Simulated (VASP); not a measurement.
OSZICAR of a VASP run on TiSe$_{2}$ (1T layered):

File OSZICAR:
```
       N       E                     dE             d eps       ncg     rms          rms(c)
DAV:   1     0.194325879745E+03    0.19433E+03   -0.11523E+04  2304   0.146E+03
DAV:   2    -0.226207546801E+01   -0.19659E+03   -0.19467E+03  2480   0.372E+02
DAV:   3    -0.214505848343E+02   -0.19189E+02   -0.18741E+02  3688   0.102E+02
DAV:   4    -0.219323431130E+02   -0.48176E+00   -0.48167E+00  2712   0.169E+01
DAV:   5    -0.219499834891E+02   -0.17640E-01   -0.17630E-01  3696   0.277E+00    0.134E+01
DAV:   6    -0.207977101129E+02    0.11523E+01   -0.40268E+01  3040   0.479E+01    0.973E+00
DAV:   7    -0.195925494025E+02    0.12052E+01   -0.22581E+01  3160   0.320E+01    0.487E+00
DAV:   8    -0.194115350336E+02    0.18101E+00   -0.26370E+00  2888   0.130E+01    0.154E+00
DAV:   9    -0.193863121989E+02    0.25223E-01   -0.26315E-01  2896   0.423E+00    0.383E-01
DAV:  10    -0.193870941306E+02   -0.78193E-03   -0.94292E-03  2568   0.967E-01    0.152E-01
DAV:  11    -0.193870782940E+02    0.15837E-04   -0.65902E-03  3416   0.591E-01    0.124E-01
DAV:  12    -0.193868888509E+02    0.18944E-03   -0.98576E-04  2920   0.223E-01    0.379E-02
DAV:  13    -0.193868874572E+02    0.13937E-05   -0.52568E-05  3016   0.577E-02    0.891E-03
DAV:  14    -0.193868863878E+02    0.10694E-05   -0.68413E-06  2640   0.172E-02    0.256E-03
DAV:  15    -0.193868864232E+02   -0.35452E-07   -0.38825E-07  1400   0.556E-03
   1 F= -.15861709E+02 E0= -.15861416E+02  d E =-.158617E+02
       N       E                     dE             d eps       ncg     rms          rms(c)
DAV:   1    -0.205157791664E+02   -0.11289E+01   -0.36070E+01  2336   0.754E+01    0.105E+01
DAV:   2    -0.195884990913E+02    0.92728E+00   -0.13102E+01  3016   0.369E+01    0.416E+00
DAV:   3    -0.191902058247E+02    0.39829E+00   -0.59807E+00  2904   0.165E+01    0.291E+00
DAV:   4    -0.190553488254E+02    0.13486E+00   -0.10449E+00  2592   0.981E+00    0.803E-01
DAV:   5    -0.190715269593E+02   -0.16178E-01   -0.83560E-02  2880   0.233E+00    0.448E-01
DAV:   6    -0.190789414928E+02   -0.74145E-02   -0.11019E-02  3928   0.479E-01    0.332E-01
DAV:   7    -0.190829202294E+02   -0.39787E-02   -0.50054E-03  2920   0.527E-01    0.482E-02
DAV:   8    -0.190834865801E+02   -0.56635E-03   -0.32046E-03  3608   0.272E-01    0.712E-02
DAV:   9    -0.190835332572E+02   -0.46677E-04   -0.19813E-04  2608   0.125E-01    0.920E-03
DAV:  10    -0.190835360214E+02   -0.27642E-05   -0.12416E-05  3504   0.221E-02    0.646E-03
DAV:  11    -0.190835362510E+02   -0.22958E-06   -0.28166E-07  1464   0.384E-03
   2 F= -.15849184E+02 E0= -.15849135E+02  d E =0.125250E-01
       N       E                     dE             d eps       ncg     rms          rms(c)
DAV:   1    -0.197349610790E+02   -0.65143E+00   -0.10711E+01  2328   0.428E+01    0.637E+00
DAV:   2    -0.196663968912E+02    0.68564E-01   -0.91888E+00  2808   0.270E+01    0.347E+00
DAV:   3    -0.192952618642E+02    0.37114E+00   -0.26810E+00  3024   0.116E+01    0.109E+00
DAV:   4    -0.192776142773E+02    0.17648E-01   -0.12837E-01  2440   0.307E+00    0.246E-01
DAV:   5    -0.192816193487E+02   -0.40051E-02   -0.35100E-02  3288   0.104E+00    0.329E-01
DAV:   6    -0.192831727876E+02   -0.15534E-02   -0.37296E-03  3184   0.466E-01    0.199E-01
DAV:   7    -0.192845564322E+02   -0.13836E-02   -0.23004E-03  3648   0.242E-01    0.149E-01
DAV:   8    -0.192845751781E+02   -0.18746E-04   -0.21459E-03  3080   0.304E-01    0.241E-02
DAV:   9    -0.192845838467E+02   -0.86686E-05   -0.70430E-05  3112   0.642E-02    0.270E-02
DAV:  10    -0.192845787213E+02    0.51254E-05   -0.29027E-05  2984   0.446E-02    0.812E-03
DAV:  11    -0.192845800797E+02   -0.13584E-05   -0.18525E-06  1928   0.123E-02    0.371E-03
DAV:  12    -0.192845799625E+02    0.11724E-06   -0.20040E-07  1224   0.405E-03
   3 F= -.15897723E+02 E0= -.15897550E+02  d E =-.360141E-01
       N       E                     dE             d eps       ncg     rms          rms(c)
DAV:   1    -0.192839061549E+02    0.67392E-03   -0.10908E+00  2632   0.102E+01    0.119E+00
DAV:   2    -0.192750549765E+02    0.88512E-02   -0.25420E-01  2576   0.479E+00    0.622E-01
DAV:   3    -0.192670569348E+02    0.79980E-02   -0.97896E-02  2984   0.215E+00    0.306E-01
DAV:   4    -0.192655760641E+02    0.14809E-02   -0.12566E-02  2808   0.101E+00    0.131E-01
DAV:   5    -0.192657949369E+02   -0.21887E-03   -0.11405E-03  2968   0.287E-01    0.589E-02
DAV:   6    -0.192659093182E+02   -0.11438E-03   -0.33222E-04  3792   0.843E-02    0.326E-02
DAV:   7    -0.192659236370E+02   -0.14319E-04   -0.40198E-05  2600   0.547E-02    0.389E-03
DAV:   8    -0.192659241590E+02   -0.52202E-06   -0.54842E-06  3160   0.145E-02
   4 F= -.15910652E+02 E0= -.15910625E+02  d E =-.129289E-01
       N       E                     dE             d eps       ncg     rms          rms(c)
DAV:   1    -0.192572518696E+02    0.86718E-02   -0.12731E+00  2600   0.111E+01    0.128E+00
DAV:   2    -0.192468988601E+02    0.10353E-01   -0.29605E-01  2616   0.516E+00    0.669E-01
DAV:   3    -0.192376858178E+02    0.92130E-02   -0.11484E-01  3016   0.231E+00    0.336E-01
DAV:   4    -0.192359043342E+02    0.17815E-02   -0.15030E-02  2816   0.110E+00    0.142E-01
DAV:   5    -0.192361555667E+02   -0.25123E-03   -0.13429E-03  2984   0.313E-01    0.627E-02
DAV:   6    -0.192362883227E+02   -0.13276E-03   -0.38741E-04  3792   0.916E-02    0.355E-02
DAV:   7    -0.192363043628E+02   -0.16040E-04   -0.46827E-05  2616   0.584E-02    0.419E-03
DAV:   8    -0.192363052136E+02   -0.85082E-06   -0.60708E-06  3248   0.151E-02
   5 F= -.15914878E+02 E0= -.15914954E+02  d E =-.171549E-01
       N       E                     dE             d eps       ncg     rms          rms(c)
DAV:   1    -0.192397397202E+02   -0.34354E-02   -0.11376E-02  2608   0.105E+00    0.124E-01
DAV:   2    -0.192396553365E+02    0.84384E-04   -0.29123E-03  2640   0.507E-01    0.659E-02
DAV:   3    -0.192395616175E+02    0.93719E-04   -0.10925E-03  3008   0.227E-01    0.317E-02
DAV:   4    -0.192395460437E+02    0.15574E-04   -0.12336E-04  2752   0.100E-01    0.129E-02
DAV:   5    -0.192395476901E+02   -0.16464E-05   -0.11679E-05  2992   0.280E-02    0.613E-03
DAV:   6    -0.192395484077E+02   -0.71764E-06   -0.30000E-06  2472   0.820E-03
   6 F= -.15914934E+02 E0= -.15915007E+02  d E =-.172109E-01
       N       E                     dE             d eps       ncg     rms          rms(c)
DAV:   1    -0.192427904444E+02   -0.32428E-02   -0.16292E-01  2304   0.461E+00    0.339E-01
DAV:   2    -0.192418798338E+02    0.91061E-03   -0.23175E-02  2544   0.116E+00    0.256E-01
DAV:   3    -0.192410799316E+02    0.79990E-03   -0.83977E-03  3184   0.698E-01    0.125E-01
DAV:   4    -0.192407505495E+02    0.32938E-03   -0.13518E-03  2992   0.274E-01    0.248E-02
DAV:   5    -0.192407436993E+02    0.68502E-05   -0.71261E-05  2424   0.745E-02    0.929E-03
DAV:   6    -0.192407426971E+02    0.10022E-05   -0.48294E-06  2760   0.187E-02    0.302E-03
DAV:   7    -0.192407424870E+02    0.21002E-06   -0.47665E-07  1248   0.708E-03
   7 F= -.15916026E+02 E0= -.15916095E+02  d E =-.109264E-02
       N       E                     dE             d eps       ncg     rms          rms(c)
DAV:   1    -0.192414606547E+02   -0.71796E-03   -0.44085E-02  2312   0.240E+00    0.176E-01
DAV:   2    -0.192412172538E+02    0.24340E-03   -0.62769E-03  2552   0.609E-01    0.133E-01
DAV:   3    -0.192410004761E+02    0.21678E-03   -0.22553E-03  3168   0.362E-01    0.649E-02
DAV:   4    -0.192409121716E+02    0.88304E-04   -0.35851E-04  3016   0.141E-01    0.127E-02
DAV:   5    -0.192409102288E+02    0.19428E-05   -0.18517E-05  2408   0.381E-02    0.472E-03
DAV:   6    -0.192409099059E+02    0.32282E-06   -0.11242E-06  1560   0.952E-03
   8 F= -.15916172E+02 E0= -.15916225E+02  d E =-.123830E-02
```

Task: Which electronic solver shows in the log?

Result: It is blocked Davidson (ALGO = Normal, or the opening steps of other solvers). The INCAR had ALGO = Normal.

Task: Can the final energy be trusted as converged?

Result: The calculation finished and met its thresholds. It stopped with EDIFF = 1E-6, NELM = 100, NSW = 40 and EDIFFG = -0.02 after 8 ionic steps (PBEsol GGA, plane waves, VASP's PBE PAW potentials (set 64)). Energy and stress use the plane-wave basis of the starting cell. Without a dispersion term in the relaxation, distances and binding between the weakly bound layers, chains or molecules are unreliable, and so is what depends on them.

The compound is TiSe2 in the 1T layered structure. This run relaxes it under an external pressure of 10 GPa. Symmetry was kept, so distortions that lower it aren't found.
